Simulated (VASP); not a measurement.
```yaml
crystal:
  lattice:
    - [1.99986, -3.46386, 0.00000]
    - [1.99986, 3.46386, 0.00000]
    - [0.00000, 0.00000, 5.46769]
  atoms:
    - { symbol: Mn, position: [0.00000, 0.00000, 0.50000], spin: 2.9 }
    - { symbol: Mn, position: [0.00000, 0.00000, 0.00000], spin: 2.9 }
    - { symbol: Sb, position: [0.33333, 0.66667, 0.25000], spin: -0.1 }
    - { symbol: Sb, position: [0.66667, 0.33333, 0.75000], spin: -0.1 }
```

Computed with vdW-DF-cx, VASP's PBE PAW potentials (set 64) (plane waves; VASP). Numerical set-up: 520 eV cut-off, Gaussian smearing of 0.050 eV, potentials Mn_pv Sb.

Unless said otherwise, spin-orbit coupling is left out, though it shifts the bands of the heavy elements here.

Problem. What does the run give for the cell moment, band gap (along the path) with the smallest direct gap where there is one?

Solution. 
```json
{
  "band gap (along the path)": "none (metal, semimetal or under 0.01 eV)",
  "cell_moment": "5.67 μB"
}
```

The absolute energy has meaning only against runs of the same code, potentials and settings.

The compound is MnSb in the NiAs type structure. It was relaxed first, which changed the volume by -11 %.
